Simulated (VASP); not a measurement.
Consider the following.

```yaml
crystal:
  lattice:
    - [0.00000, 2.22317, 2.22317]
    - [2.22317, 0.00000, 2.22317]
    - [2.22317, 2.22317, 0.00000]
  atoms:
    - { symbol: Ta, position: [0.00000, 0.00000, 0.00000] }
    - { symbol: C, position: [0.50000, 0.50000, 0.50000] }
```

The numbers are results of SCAN meta-GGA, VASP's PBE PAW potentials (set 64) (plane waves; VASP), not measurements. Run with 520 eV cut-off, 16×16×16 Γ-centred mesh, tetrahedra with Blöchl corrections, potentials Ta_pv C.

Problem. Give the energies of bands 5 to 10 at the high-symmetry points, in eV from the Fermi level.

Solution. 
| band | Γ | X | U | L | W |
|---|---|---|---|---|---|
| 5 | -1.42 | -4.93 | -6.27 | -9.28 | -5.71 |
| 6 | -1.42 | -4.75 | -5.21 | -5.89 | -5.29 |
| 7 | -1.42 | -1.95 | -4.16 | -5.89 | -5.29 |
| 8 | -0.58 | -1.95 | -0.68 | 2.82 | 1.68 |
| 9 | -0.58 | 2.60 | 3.28 | 2.82 | 1.68 |
| 10 | -0.58 | 4.25 | 4.17 | 3.85 | 4.26 |

It has no gap at this level: it comes out as a metal or semimetal.

The structure comes from a measured TaC entry (Fm-3m) of the Crystallography Open Database, whose conditions weren't checked. It was relaxed first. The electron count is odd and the run is not spin-polarised, which forces a metal.
